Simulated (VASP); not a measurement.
# SnGeTe3 (R3m) in VASP: single point with PBE

Aim: the single point of SnGeTe3 with PBE.

Everything below comes from runs of VASP 6.6.1. Logs are shortened: lines on timing, memory, paths and dates and some standing lists are left out, and cuts for length are marked.

**1. The crystal as given**

Symmetry: R3m, No. 160, trigonal system. The conventional cell has a = 4.173 Å, b = 4.173 Å, c = 30.951 Å, α = 90.00°, β = 90.00°, γ = 120.00°. Sn (site symmetry 3m) has 6 Te at 2.97 to 3.06 Å as nearest neighbours. Around Ge (site symmetry 3m) lie 6 Te at 2.83 to 3.16 Å. Around Te (site symmetry 3m) lie 3 Sn at 2.97 Å. Te (site symmetry 3m) is surrounded by 3 Ge at 2.83 Å. Te (site symmetry 3m) is surrounded by 3 Sn at 3.06 Å and 3 Ge at 3.16 Å.

The cell was built by a generator and needn't be a form met in nature.

**2. Single point, PBE**

File INCAR:

```
SYSTEM = SnGeTe3
  ALGO = Fast
  EDIFF = 1E-5
  ENCUT = 520
  GGA = PE
  ISIF = 2
  ISMEAR = 0
  LASPH = .TRUE.
  LCHARG = .FALSE.
  LREAL = Auto
  LWAVE = .FALSE.
  NELM = 80
  PREC = Normal
  SIGMA = 0.15
```

File KPOINTS:

```
k-points
0
G
  3 6 6
  0 0 0
```

File POSCAR:

```
SnGeTe3
1.0
    4.1727820000      2.4091580000     20.6340200000
   -2.0863910000      1.2045790000     10.3170100000
    0.0000000000     -2.4091570000     10.3170100000
Sn Ge Te
2 2 6
Direct
    0.1974525000      0.3949050000      0.3949050000
    0.6974525000      0.3949050000      0.3949050000
    0.3004750000      0.6009500000      0.6009500000
    0.8004750000      0.6009500000      0.6009500000
    0.3922930000      0.7845860000      0.7845860000
    0.8922930000      0.7845860000      0.7845860000
    0.1096850000      0.2193700000      0.2193700000
    0.6096850000      0.2193700000      0.2193700000
    0.0002635000      0.0005270000      0.0005270000
    0.5002635000      0.0005270000      0.0005270000
```

Potentials or basis: VASP PAW PBE potentials, release 64 (Sn_d, Ge_d, Te).

Launch:

```bash
> cat potpaw_PBE.64/Sn_d/POTCAR potpaw_PBE.64/Ge_d/POTCAR potpaw_PBE.64/Te/POTCAR > POTCAR
> mpirun -np 1 vasp_std > vasp.out
```

OUTCAR:

```text
SYSTEM = SnGeTe3
   EDIFF = 1E-5
   ENCUT = 520
   GGA = PE
   ISIF = 2
   ISMEAR = 0
   LASPH = .TRUE.
   LREAL = Auto
   NELM = 80
   PREC = Normal

 ion  position               nearest neighbor table
   1  0.197  0.395  0.395-   6 2.97   5 2.97   5 2.97   9 3.06  10 3.06   9 3.06
   2  0.697  0.395  0.395-   5 2.97   6 2.97   6 2.97  10 3.06   9 3.06  10 3.06
   3  0.300  0.601  0.601-   7 2.83   8 2.83   7 2.83   9 3.16  10 3.16  10 3.16
   4  0.800  0.601  0.601-   8 2.83   7 2.83   8 2.83  10 3.16   9 3.16   9 3.16
   5  0.392  0.785  0.785-   2 2.97   1 2.97   1 2.97
   6  0.892  0.785  0.785-   1 2.97   2 2.97   2 2.97
   7  0.110  0.219  0.219-   4 2.83   3 2.83   3 2.83
   8  0.610  0.219  0.219-   3 2.83   4 2.83   4 2.83
   9  0.000  0.001  0.001-   1 3.06   2 3.06   1 3.06   3 3.16   4 3.16   4 3.16
  10  0.500  0.001  0.001-   2 3.06   1 3.06   2 3.06   4 3.16   3 3.16   3 3.16

  LATTYP: Found a base centered monoclinic cell.
 ALAT       =    20.7741863119
 B/A-ratio  =     0.2008638324
 C/A-ratio  =     0.3479063255
 COS(beta)  =    -0.1159687591

  Lattice vectors:

 A1 = (  -2.0863910000,   1.2045790000,  10.3170100000)
 A2 = (   0.0000000000,  -2.4091570000,  10.3170100000)
 A3 = (   6.2591730000,   3.6137360000,   0.0000000000)

Analysis of symmetry for initial positions (statically):
=====================================================================
 Subroutine PRICEL returns following result:

  LATTYP: Found a trigonal (rhomboedric) cell.
 ALAT       =    10.5945614969
 COS(alpha) =     0.9224368271

  Lattice vectors:

 A1 = (   2.0863910000,   1.2045790000,  10.3170100000)
 A2 = (  -2.0863910000,   1.2045790000,  10.3170100000)
 A3 = (   0.0000000000,  -2.4091570000,  10.3170100000)

   2 primitive cells build up your supercell.

 Routine SETGRP: Setting up the symmetry group for a
 base centered monoclinic supercell.

 Subroutine GETGRP returns: Found  2 space group operations
 (whereof  2 operations were pure point group operations)
 out of a pool of  4 trial point group operations.

The static configuration has the point symmetry C_1h.

Analysis of symmetry for dynamics (positions and initial velocities):
=====================================================================
 Subroutine PRICEL returns following result:

  LATTYP: Found a trigonal (rhomboedric) cell.
 ALAT       =    10.5945614969
 COS(alpha) =     0.9224368271

  Lattice vectors:
[... 141 lines left out ...]
   EDIFFG = 0.1E-03   stopping-criterion for IOM
   NSW    =      0    number of steps for IOM
   IBRION =     -1    ionic relax: 0-MD 1-quasi-New 2-CG
   NFREE  =      0    steps in history (QN), initial steepest desc. (CG)
   ISIF   =      2    stress and relaxation
   ISYM   =      2    0-nonsym 1-usesym 2-fastsym
   POTIM  = 0.5000    time-step for ionic-motion
   TEBEG  =    0.0;   TEEND  =   0.0 temperature during run
   PSTRESS=    0.0 pullay stress
   NELECT =      92.0000    total number of electrons
   NUPDOWN=      -1.0000    fix difference up-down
   EMIN   =  10.00;   EMAX   =-10.00  energy-range for DOS
   EFERMI =   0.00;   METHOD = LEGACY
   ISMEAR =     0;   SIGMA  =   0.15  broadening in eV -4-tet -1-fermi 0-gaus
   EFERMI_NEDOS =   21; number of points for ismear=-14 and -15
   IALGO  =     68    algorithm
   IMIX   =      4    mixing-type and parameters
     AMIX     =   0.40;   BMIX     =  1.00
     AMIX_MAG =   1.60;   BMIX_MAG =  1.00
  volume/ion in A,a.u.               =      31.11       209.97
  Fermi-wavevector in a.u.,A,eV,Ry     =   1.090642  2.061014 16.184122  1.189499
  Thomas-Fermi vector in A             =   2.226870
   LORBIT       =      0    0 simple, 1 ext, 2 COOP (PROOUT), +10 PAW based schemes
   GGA     = PE    functional components
   LHFCALC =     F    Hartree Fock is set to
   AEXX    =    0.0000 exact exchange contribution
   IVDW    =     0    specifies the selected vdW correction
   LEPSILON=     F    determine dielectric tensor
   LRPA    =     F    only Hartree local field effects (RPA)
 non-spin polarized calculation
 RMM-DIIS sequential band-by-band and
 Gauss-broadening in eV      SIGMA  =   0.15
  energy-cutoff  :      520.00
  volume of cell :      311.15
 maximum number of plane-waves:      8399
   NGX = 79   NGY = 39   NGZ = 39

 number of electron      91.9999992 magnetization

 Free energy of the ion-electron system (eV)
  ---------------------------------------------------
  ext. energy  EPLUGINS =         0.00000000
  ---------------------------------------------------
  free energy    TOTEN  =       -36.59693917 eV

  energy without entropy =      -36.52538254  energy(sigma->0) =      -36.56116085

 E-fermi :   5.5444     XC(G=0):  -9.3104

 val. band max:        5.5417071158   @ k =  -0.0000   0.5000   0.5000
 cond. band min:       5.5733553930   @ k =   0.3333  -0.3333   0.1667
 fundamental gap:      0.0316482772
 Fermi energy:         5.5443609638

 k-point     1 :       0.0000    0.0000    0.0000
  band No.  band energies     occupation
      1     -19.0343      2.00000
      2     -19.0309      2.00000
      3     -19.0309      2.00000
      4     -19.0305      2.00000
      5     -19.0267      2.00000
      6     -19.0252      2.00000
[... 1381 lines left out ...]
     54       9.1034      0.00000
     55       9.2260      0.00000

 [... further k-points ...]
[... 5 lines left out ...]
  --------------------------------------------------------------------------------------
  -------------------------------------------------------------------------------------
  Total        0.7681786      0.7685977     -0.6153027     -0.0003627      0.0001706      0.0002956
  in kB        3.9555494      3.9577077     -3.1683523     -0.0018676      0.0008783      0.0015224
  external PRESSURE =       1.5816349 kB  Pullay stress =       0.0000000 kB

 VOLUME and BASIS-vectors are now :
 -----------------------------------------------------------------------------
  energy-cutoff  :      520.00
  volume of cell :      311.15
      direct lattice vectors                 reciprocal lattice vectors
     4.172782000  2.409158000 20.634020000     0.119824137  0.069180482  0.016154549
    -2.086391000  1.204579000 10.317010000    -0.239648273  0.138360965  0.032309098
     0.000000000 -2.409157000 10.317010000     0.000000000 -0.276721930  0.032309111

 POSITION                                       TOTAL-FORCE (eV/Angst)
 -----------------------------------------------------------------------------------
     -0.00000      0.00000     12.22272        -0.000016     -0.000009      0.011307
      2.08639      1.20458     22.53973        -0.000016     -0.000009      0.011307
      0.00000      0.00000     18.60002        -0.000056     -0.000032     -0.072970
      2.08639      1.20458     28.91703        -0.000056     -0.000032     -0.072970
      0.00000      0.00000     24.28374         0.000015      0.000009     -0.026381
      2.08639      1.20458     34.60075         0.000015      0.000009     -0.026381
      0.00000      0.00000      6.78973         0.000126      0.000073      0.042633
      2.08639      1.20458     17.10674         0.000126      0.000073      0.042633
      0.00000      0.00000      0.01631        -0.000070     -0.000041      0.045410
      2.08639      1.20458     10.33332        -0.000070     -0.000041      0.045410
 -----------------------------------------------------------------------------------
    total drift:                                0.000191      0.000100     -0.012852

  FREE ENERGIE OF THE ION-ELECTRON SYSTEM (eV)
  ---------------------------------------------------
  free  energy   TOTEN  =       -36.5969391702 eV

  energy  without entropy=      -36.5253825370  energy(sigma->0) =      -36.56116085
```

OSZICAR:

```text
N       E                     dE             d eps       ncg     rms          rms(c)
DAV:   1     0.935852138538E+03    0.93585E+03   -0.40227E+04  4585   0.237E+03
DAV:   2     0.148654001190E+03   -0.78720E+03   -0.76147E+03  3788   0.738E+02
DAV:   3    -0.232604983778E+02   -0.17191E+03   -0.16740E+03  4365   0.214E+02
DAV:   4    -0.362412232325E+02   -0.12981E+02   -0.12823E+02  4432   0.646E+01
DAV:   5    -0.366934158916E+02   -0.45219E+00   -0.45098E+00  4971   0.126E+01    0.115E+01
RMM:   6    -0.365922714263E+02    0.10114E+00   -0.31154E-01  5050   0.303E+00    0.698E+00
RMM:   7    -0.366023532953E+02   -0.10082E-01   -0.34734E-01  5003   0.231E+00    0.382E-01
RMM:   8    -0.365956308172E+02    0.67225E-02   -0.46748E-02  5567   0.148E+00    0.247E-01
RMM:   9    -0.365964555677E+02   -0.82475E-03   -0.16727E-02  5900   0.625E-01    0.146E-01
RMM:  10    -0.365967655289E+02   -0.30996E-03   -0.29384E-03  6270   0.260E-01    0.998E-02
RMM:  11    -0.365968615047E+02   -0.95976E-04   -0.10787E-03  6263   0.134E-01    0.306E-02
RMM:  12    -0.365969034832E+02   -0.41979E-04   -0.51809E-04  5485   0.712E-02    0.432E-02
RMM:  13    -0.365969245246E+02   -0.21041E-04   -0.21988E-04  4587   0.441E-02    0.660E-02
RMM:  14    -0.365969343708E+02   -0.98462E-05   -0.13429E-04  4231   0.321E-02    0.588E-02
RMM:  15    -0.365969391702E+02   -0.47995E-05   -0.67212E-05  3878   0.245E-02
   1 F= -.36596939E+02 E0= -.36561161E+02  d E =-.715566E-01
```

Wall time 25 min (1 thread of Intel Xeon 6975P-C (Granite Rapids), shared host); peak memory 1 GiB.

Results:

| Property | Result |
| --- | --- |
| Free energy | -36.5969 eV |
| Pressure | 0.2 GPa |
| Largest force | 0.073 eV/Å |
| Band gap on the k mesh | none (metal or under the smearing width) |

Forces on the atoms (eV/Å):
```
Sn   0.000  0.000  0.011
Sn   0.000  0.000  0.011
Ge   0.000  0.000 -0.073
Ge   0.000  0.000 -0.073
Te   0.000  0.000 -0.026
Te   0.000  0.000 -0.026
Te   0.000  0.000  0.043
Te   0.000  0.000  0.043
Te   0.000  0.000  0.045
Te   0.000  0.000  0.045
```

Stress tensor (GPa, compression positive):
```
 0.40  0.00  0.00
 0.00  0.40  0.00
 0.00  0.00 -0.32
```
